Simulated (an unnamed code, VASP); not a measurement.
**One calculation of Nb2S2N, two programs**

```
Nb N S
1.0
     3.33861    0.00000    0.00000
    -1.66931    2.89133    0.00000
     0.00000    0.00000   36.11224
Nb N S
2 1 2
Direct
  0.33333 0.66667 0.50168
  0.66667 0.33333 0.43983
  0.00000 0.00000 0.47075
  0.66667 0.33333 0.54549
  0.33333 0.66667 0.39602
```

Change from the starting cell: biaxial strain +0.020, atoms relaxed.

Alike in both runs: functional PBE; dispersion D3(BJ); k mesh 12 × 12 × 1; occupations gaussian, width 0.1 eV; no spin polarisation.

The unnamed code relaxed the structure, and its values are those at the end. VASP's run is a single point on that final structure, the one shown.

```csv
,VASP,unnamed code
version,VASP 6.6.1,unnamed code
potentials or method,"VASP PAW PBE potentials, release 64 (Nb_sv, N, S)","scalar-relativistic, plane waves, PAW"
plane-wave cutoff (eV),520,420
valence electrons in the cell,43,43
```

The unnamed code gave:

* gap on the k mesh at the Fermi level (eV): none
* rms of the force components (eV/Å): 0.002
* work function, face that differs most (eV): 5.49

Task: What did VASP give for the same quantities?

Result: gap on the k mesh at the Fermi level (eV): none; rms of the force components (eV/Å): 0.012; work function, face that differs most (eV): 5.46.

A gap of «none» marks a metal or a gap that the smearing closes. The unnamed code warned: «stress_scf_threshold_loose».
